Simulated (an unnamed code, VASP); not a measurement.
# Cross-check of Al5Ga11O24 (amorphous (Al0.31Ga0.69)2O3) between VASP and the unnamed code, part 3 of 4

Wanted: the spread between two codes on one cell, functional and k mesh. Of the first pair: The structure shown is the start of the unnamed-code relaxation below; VASP solves that cell, so the two are compared at the walk's first step.

VASP 6.6.1 and the unnamed code.

So far. Step 3 (VASP: single point, PBE, start cell, pair 1): The run ends at a pressure of 1.89 GPa, with forces up to 0.25 eV/Å.

### Step 6. VASP: single point, PBE, start cell, pair 2

Level of this step: PBE; plane waves and PAW (Al, Ga_d, O) (VASP).

The same cell, functional, mesh and smearing now go to VASP, with its own data sets.

Contents of INCAR:

```
SYSTEM = Al5Ga11O24
PREC = Accurate
ENCUT = 520
EDIFF = 1E-06
NELM = 120
ISMEAR = -1
SIGMA = 0.025
LREAL = Auto
ALGO = Normal
GGA = PE
NBANDS = 360
LORBIT = 11
LWAVE = .FALSE.
LCHARG = .FALSE.
ISIF = 2
LASPH = .TRUE.
GGA_COMPAT = .FALSE.
EFERMI = MIDGAP
NCORE = 2
```

Contents of POSCAR:

```
Al5Ga11O24
1.0
   10.1163300000      0.0467500000      0.2208500000
    0.0472200000      9.8484100000     -0.0414600000
    0.2230600000     -0.0414600000     10.1828700000
Al Ga O
10 22 48
Direct
    0.7037673161      0.4014330840      0.0766695837
    0.6199421793      0.6861821841      0.6364153606
    0.3996401834      0.3662172081      0.7559187961
    0.8647633193      0.1767186563      0.2345747099
    0.4255110447      0.9000710972      0.7347283068
    0.3732784599      0.9575990438      0.0621989192
    0.0013476009      0.2126706084      0.7026132815
    0.5718090625      0.1543042017      0.2721446332
    0.1975907367      0.4041020548      0.5282220196
    0.9281129806      0.3870547867      0.4573930080
    0.4228427378      0.5936811818      0.0020160528
    0.6267888945      0.6829025719      0.1786516781
    0.9883984970      0.9680858493      0.4537865092
    0.8254036577      0.6836729754      0.3974768100
    0.0925646931      0.4316066666      0.2138642151
    0.8962141399      0.0067480027      0.9395829348
    0.5525914774      0.1505377997      0.9476995650
    0.7402390794      0.1382435406      0.5230401426
    0.2005228946      0.7005479104      0.2015796367
    0.9976147041      0.4131160189      0.9086931860
    0.0876753091      0.6897615011      0.4957280629
    0.4205616555      0.1458652122      0.5306722496
    0.4094398344      0.6903672823      0.4356333568
    0.2185273943      0.2341916422      0.9510725179
    0.0826625989      0.9921209054      0.1345374435
    0.9288825418      0.6741903175      0.0344409996
    0.6260056073      0.8473768901      0.9329667282
    0.5899363553      0.4003393511      0.5061648264
    0.5735983660      0.9088253968      0.4486456865
    0.2064093418      0.6307284778      0.7868375516
    0.7145567448      0.3991974997      0.7758363675
    0.1607151683      0.9484626881      0.7202811504
    0.9930468870      0.8619287180      0.0157343813
    0.5635273796      0.3401115473      0.6850667840
    0.5247444172      0.7745571062      0.3108478585
    0.7335400410      0.0773979604      0.3434598106
    0.5663960322      0.7879436008      0.7735323713
    0.0320506674      0.6177878483      0.1815338008
    0.0147481709      0.0650106241      0.3000665045
    0.2875107902      0.5612092253      0.1172136123
    0.7032181796      0.2630753104      0.1869022552
    0.2258973873      0.0710167536      0.0304584971
    0.3297618323      0.3152503897      0.6013375778
    0.1319586916      0.3014236932      0.8035017583
    0.2377091415      0.8767874988      0.1634267693
    0.9343816835      0.1199825243      0.0776516130
    0.9692249047      0.7993492535      0.3745886670
    0.0874735593      0.8666031511      0.5777262040
    0.0472216681      0.5994178762      0.8808639372
    0.7462356335      0.7561355988      0.0463074990
    0.7662289723      0.3295786744      0.5124726785
    0.9404391903      0.3334373239      0.2916788996
    0.8808417415      0.3173877156      0.7873541542
    0.5874271447      0.0590987532      0.5931252141
    0.3662608835      0.5349599185      0.8303740225
    0.0484377183      0.3102330295      0.5587682835
    0.0248789276      0.0548985391      0.7989969019
    0.4565399122      0.9895094095      0.8933334336
    0.4497636500      0.8146586870      0.5696866843
    0.5708326019      0.5254629134      0.0858812213
    0.7228338855      0.5689186292      0.7124071605
    0.7134618957      0.7891920486      0.5147420956
    0.1878353523      0.5709934347      0.6116438637
    0.9411999933      0.5642880980      0.4858091448
    0.4987156932      0.0871314203      0.1211025092
    0.3200845322      0.0383192513      0.6644392050
    0.7164378680      0.0132906349      0.9089505932
    0.9060350675      0.0892455437      0.5784815357
    0.7393943587      0.5820633006      0.2813486866
    0.6531007150      0.3107784361      0.9335725175
    0.4746371324      0.7826104825      0.0424068480
    0.5213055066      0.5715918237      0.5268129590
    0.8514036883      0.4861251114      0.0159799980
    0.4565267889      0.0372536868      0.3746311793
    0.2399049629      0.7032191047      0.3812257697
    0.3951826822      0.2643088111      0.8971618167
    0.1072851747      0.3514556708      0.0505336336
    0.5124673659      0.2778032611      0.3998616604
    0.2644118445      0.8118477554      0.7952437625
    0.1918921057      0.4272232481      0.3603633656
```

Contents of KPOINTS:

```
Automatic mesh
0
Gamma
1 1 1
0 0 0
```

PAW data sets: Al, Ga_d and O (PBE family, release 64).

On the command line:

```
> mpirun -np 8 vasp_gam
```

Numbers of over 12 decimals in the logs are rounded to 6 here.

The log of the run:

```text
[... set-up lines as in an earlier step ...]
 entering main loop
       N       E                     dE             d eps       ncg     rms          rms(c)
DAV:   1     0.157779633458E+05    0.15778E+05   -0.22805E+05   784   0.300E+03
DAV:   2     0.393383800373E+04   -0.11844E+05   -0.11139E+05   720   0.932E+02
DAV:   3    -0.437218767009E+00   -0.39343E+04   -0.36894E+04   976   0.368E+02
DAV:   4    -0.555832119111E+03   -0.55539E+03   -0.54722E+03   984   0.147E+02
[...]
DAV:  17    -0.503331036732E+03   -0.12498E-04   -0.16696E-04   984   0.509E-02    0.954E-03
DAV:  18    -0.503331038438E+03   -0.17062E-05   -0.43662E-05  1008   0.408E-02    0.534E-03
DAV:  19    -0.503331038135E+03    0.30352E-06   -0.81416E-06   744   0.231E-02
   1 F= -.50333104E+03 E0= -.50333104E+03  d E =-.110727E-16
```

From OUTCAR (step 6):

```text
  Total      -15.6420495     -3.3474522     -3.7943411     -0.0722906      0.0883333      0.1171783
  in kB      -24.7155406     -5.2892103     -5.9953263     -0.1142242      0.1395728      0.1851500
  external PRESSURE =     -12.0000258 kB  Pullay stress =       0.0000000 kB

 POSITION                                       TOTAL-FORCE (eV/Angst)
 -----------------------------------------------------------------------------------
      7.15560      3.98320      0.91950         0.039034      0.136489     -0.035274
      6.44590      6.76040      6.58900         0.049908     -0.038291     -0.016449
      4.22880      3.59400      7.77050         0.200520     -0.005422     -0.092714
      8.80890      1.77110      2.57230        -0.061843      0.032314     -0.021221
      4.51100      8.85370      7.53830        -0.065751     -0.044191      0.007426
      3.83530      9.44570      0.67610        -0.040820      0.020251      0.022263
      0.18040      2.06540      7.14610        -0.067819      0.062201      0.024617
[...]
4.30610      5.86650      0.08930        -0.047718     -0.055066      0.190111
      6.41290      6.74740      1.92930         0.036100     -0.004306      0.033023
     10.14590      9.56150      4.79900        -0.033815      0.036390      0.063837
      8.47100      6.75520      4.20140         0.098022      0.027312      0.020844
      1.00450      4.24610      2.18030         0.007414     -0.029047      0.076926
      9.27630      0.06940      9.76530        -0.174009      0.004488     -0.039244
[...]
-----------------------------------------------------------------------------------
    total drift:                                0.009473      0.002501      0.011957

  FREE ENERGIE OF THE ION-ELECTRON SYSTEM (eV)
  ---------------------------------------------------
  free  energy   TOTEN  =      -503.3310381348 eV

  energy  without entropy=     -503.3310381348  energy(sigma->0) =     -503.33103813

[... 1 part as in an earlier step ...]

[... 2 further parts left out ...]
[key lines of the parts left out:]
E-fermi :   3.3695
```

The run ends at a pressure of -1.20 GPa, with forces up to 0.22 eV/Å.

### Step 7. Comparison

Forces on 10 of the 80 atoms, those with the largest forces and the largest differences (eV/Å; atoms numbered as in POSCAR):

```
atom        unnamed x, y, z            VASP x, y, z
 Al3  0.203, -0.010, -0.088   0.201, -0.005, -0.093
 Al9  -0.084, -0.153, 0.085   -0.072, -0.149, 0.099
Al10  -0.077, -0.093, 0.138   -0.081, -0.091, 0.146
Ga11  -0.035, -0.034, 0.187   -0.048, -0.055, 0.190
Ga23  -0.123, 0.065, -0.072   -0.169, 0.048, -0.085
Ga24   0.097, 0.133, -0.097    0.114, 0.101, -0.067
 O44  -0.114, -0.025, 0.025  -0.107, -0.033, -0.040
 O59   0.072, 0.021, -0.026     0.057, 0.025, 0.049
 O74   0.120, -0.014, 0.009   0.103, -0.008, -0.051
 O75   0.118, -0.005, 0.140    0.128, -0.004, 0.144
```

The forces differ by 21 meV/Å r.m.s., which is 34.0 % of the r.m.s. force of 0.063 eV/Å (both taken over all components).

### Step 8. The unnamed code: single point, PBE, pair 3

With cell and atoms fixed, the geometry can't cause a difference; cores, projectors, grids and the points listed under the comparison can. The cell compared in this pair holds 976.28 Å³, against 1013.99 Å³ for the pair before.

The cell is taken from a series of runs on this material, whose earlier steps may have relaxed, scaled, displaced or heated it; both programs get it as it stands.

Contents of input.yaml:

```yaml
crystal:
  lattice:
    - [9.92031, 0.0, 0.0]
    - [0.0, 9.92031, 0.0]
    - [0.0, 0.0, 9.92031]
  atoms:
    - { symbol: Al, position: [0.71031, 0.41387, 0.09694] }
    - { symbol: Al, position: [0.61892, 0.67987, 0.64132] }
    - { symbol: Al, position: [0.38829, 0.35972, 0.75895] }
    - { symbol: Al, position: [0.86892, 0.17424, 0.23999] }
    - { symbol: Al, position: [0.42654, 0.90005, 0.72861] }
    - { symbol: Al, position: [0.37793, 0.96096, 0.06151] }
    - { symbol: Al, position: [0.01362, 0.21877, 0.70389] }
    - { symbol: Al, position: [0.57723, 0.15008, 0.27475] }
    - { symbol: Al, position: [0.1982, 0.40475, 0.52022] }
    - { symbol: Al, position: [0.9137, 0.38901, 0.46208] }
    - { symbol: Ga, position: [0.42483, 0.59804, 0.98539] }
    - { symbol: Ga, position: [0.61782, 0.68564, 0.17155] }
    - { symbol: Ga, position: [0.97351, 0.96371, 0.45711] }
    - { symbol: Ga, position: [0.81384, 0.67877, 0.39232] }
    - { symbol: Ga, position: [0.08651, 0.43545, 0.21603] }
    - { symbol: Ga, position: [0.90072, 0.01373, 0.93441] }
    - { symbol: Ga, position: [0.55991, 0.15545, 0.94824] }
    - { symbol: Ga, position: [0.73628, 0.13461, 0.53588] }
    - { symbol: Ga, position: [0.20432, 0.69987, 0.18814] }
    - { symbol: Ga, position: [0.99884, 0.42419, 0.9073] }
    - { symbol: Ga, position: [0.08081, 0.69108, 0.4893] }
    - { symbol: Ga, position: [0.41385, 0.1387, 0.52296] }
    - { symbol: Ga, position: [0.4017, 0.67891, 0.43464] }
    - { symbol: Ga, position: [0.22174, 0.24116, 0.96262] }
    - { symbol: Ga, position: [0.08748, 0.99427, 0.14132] }
    - { symbol: Ga, position: [0.92583, 0.6816, 0.02963] }
    - { symbol: Ga, position: [0.62896, 0.85829, 0.93395] }
    - { symbol: Ga, position: [0.57768, 0.39173, 0.51746] }
    - { symbol: Ga, position: [0.56887, 0.90117, 0.44763] }
    - { symbol: Ga, position: [0.20665, 0.63203, 0.77986] }
    - { symbol: Ga, position: [0.71694, 0.39764, 0.79033] }
    - { symbol: Ga, position: [0.15829, 0.947, 0.72312] }
    - { symbol: O, position: [0.99739, 0.8667, 0.01087] }
    - { symbol: O, position: [0.55874, 0.33259, 0.69894] }
    - { symbol: O, position: [0.52087, 0.76268, 0.3115] }
    - { symbol: O, position: [0.73895, 0.07071, 0.3513] }
    - { symbol: O, position: [0.57006, 0.7892, 0.77335] }
    - { symbol: O, position: [0.03232, 0.61949, 0.18024] }
    - { symbol: O, position: [0.02226, 0.06604, 0.30994] }
    - { symbol: O, position: [0.28325, 0.56875, 0.09222] }
    - { symbol: O, position: [0.70593, 0.26473, 0.20022] }
    - { symbol: O, position: [0.23302, 0.08318, 0.04893] }
    - { symbol: O, position: [0.32994, 0.309, 0.59315] }
    - { symbol: O, position: [0.15208, 0.31259, 0.7997] }
    - { symbol: O, position: [0.24342, 0.87523, 0.15639] }
    - { symbol: O, position: [0.93591, 0.11893, 0.08199] }
    - { symbol: O, position: [0.95394, 0.80067, 0.36631] }
    - { symbol: O, position: [0.07059, 0.85754, 0.58681] }
    - { symbol: O, position: [0.04698, 0.60565, 0.87206] }
    - { symbol: O, position: [0.74807, 0.7666, 0.05369] }
    - { symbol: O, position: [0.7583, 0.32566, 0.52205] }
    - { symbol: O, position: [0.93938, 0.33531, 0.29487] }
    - { symbol: O, position: [0.88963, 0.31579, 0.79022] }
    - { symbol: O, position: [0.58326, 0.0501, 0.59921] }
    - { symbol: O, position: [0.36963, 0.53509, 0.81444] }
    - { symbol: O, position: [0.04703, 0.31655, 0.55551] }
    - { symbol: O, position: [0.04025, 0.06548, 0.80736] }
    - { symbol: O, position: [0.45578, 0.994, 0.88899] }
    - { symbol: O, position: [0.44489, 0.80772, 0.56668] }
    - { symbol: O, position: [0.56962, 0.52713, 0.07534] }
    - { symbol: O, position: [0.72175, 0.56434, 0.72203] }
    - { symbol: O, position: [0.71109, 0.78137, 0.51665] }
    - { symbol: O, position: [0.18917, 0.57037, 0.60194] }
    - { symbol: O, position: [0.93488, 0.56366, 0.48365] }
    - { symbol: O, position: [0.51378, 0.07881, 0.11912] }
    - { symbol: O, position: [0.31374, 0.03317, 0.65334] }
    - { symbol: O, position: [0.71987, 0.02132, 0.89764] }
    - { symbol: O, position: [0.90915, 0.09121, 0.58525] }
    - { symbol: O, position: [0.73367, 0.56884, 0.26916] }
    - { symbol: O, position: [0.66871, 0.30934, 0.949] }
    - { symbol: O, position: [0.47893, 0.78533, 0.03952] }
    - { symbol: O, position: [0.51927, 0.56457, 0.52735] }
    - { symbol: O, position: [0.8507, 0.49605, 0.01163] }
    - { symbol: O, position: [0.45585, 0.03083, 0.36752] }
    - { symbol: O, position: [0.23142, 0.70367, 0.37507] }
    - { symbol: O, position: [0.40004, 0.27106, 0.9131] }
    - { symbol: O, position: [0.10027, 0.35122, 0.05261] }
    - { symbol: O, position: [0.51039, 0.26878, 0.39966] }
    - { symbol: O, position: [0.26828, 0.81138, 0.79617] }
    - { symbol: O, position: [0.2108, 0.42601, 0.34852] }
kpoints:
  mp_grid: { grid: [1, 1, 1] }
hamiltonian:
  xc: pbe
scf:
  occupations: { method: fermi_dirac, width: 0.025 }
output:
  forces: true
```

On the command line:

```
> dft run input.yaml --threads 4 --pin off --max-ram 8192MiB --backend cpu --events-out ev --progress --plain --runs-dir out
```

The log of the run:

```text
[...]
Crystal: 80 atoms, lattice volume = 976.283 Å³
Basis set: ecut = 420 eV, 19093 PW (Γ), exchange–correlation on 144×144×144 points (8 copies of the dense FFT grid, shifted against one another)
Bands: 382, of which v1, the nominal top of the filled ones, is band 302 counted from 1 (301 counted from 0)
Symmetry: 1 space group operations
[...]
k-points: 1
[...]
atom   5  Al     0.13072566     0.00643875     0.03167762
  atom   6  Al    -0.03298103    -0.08180829    -0.00900277
  atom   7  Al    -0.09293436     0.07735667     0.04843707
  atom   8  Al     0.07685914     0.03010209    -0.02772678
[...]
atom  77  O     -0.01642292     0.02418110    -0.06244407
  atom  78  O     -0.09345684    -0.00743760     0.05610929
  atom  79  O     -0.04934960    -0.04645357    -0.00622565
  atom  80  O      0.03854464     0.03418709     0.15276192
  max |Σ_I F_I| component: 4.95e-5 eV/Å
[key lines of the parts left out:]
SCF converged after 10 iterations
Free energy (F): -115882.084336 eV
Fermi energy:    6.615318 eV
```

Elapsed: 11 s, on 4 threads of Intel Xeon 6975P-C (Granite Rapids), shared host; peak memory 1.5 GiB.

[end of part 3 of 4]

[Lines on the potential files, build, host, timing and source positions are cut from VASP's logs without a mark.]

[Logs are printed without paths, hosts, clocks, repeated set-up lines and the standing remarks that a program may print on its own settings, such as how far it seeks lower states.]

[Hosts, paths, dates, database ids (printed as entryN), source tags and the programs' standing remarks are cut or masked in the printed files.]

[VASP runs that did not converge can be left out without a line of their own.]
